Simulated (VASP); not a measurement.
Cr3O (space group Pm-3n): computed properties

The numbers are results of r2SCAN meta-GGA, VASP's PBE PAW potentials (set 64) (plane waves; VASP), not measurements.

```
Quantity                                                                                                   Value
----------------------------------  ----------------------------------------------------------------------------
space group                                                                                          Pm-3n (223)
cell                                a = 4.3381 Å, b = 4.3381 Å, c = 4.3381 Å, α = 90.00°, β = 90.00°, γ = 90.00°
volume per atom                                                                                    10.20 Å³/atom
band gap (over mesh and band path)                                      none (metal, semimetal or under 0.01 eV)
cell moment                                                                                              0.00 μB
density                                                                                               7.00 g/cm³
```

Space group Pm-3n (No. 223); a = b = c = 4.338 Å, α = β = γ = 90.00°

```csv
atom,site,symmetry,x,y,z
O,2a,m-3.,0.0000,0.0000,0.0000
Cr,6c,-4m.2,0.0000,0.5000,0.2500
```

The structure comes from a measured Cr3O entry (Pm-3n) of the Crystallography Open Database, whose conditions weren't checked. It was relaxed first, which changed the volume by -13 %. The result is a non-magnetic state (all site moments are zero), and no antiferromagnetic order was set, so a lower magnetic state with another volume isn't ruled out. With so large a change, the relaxed cell shouldn't be taken for that of the measured material, whose true composition may also differ from ordered Cr3O. Symmetry was kept, so distortions that lower it aren't found.
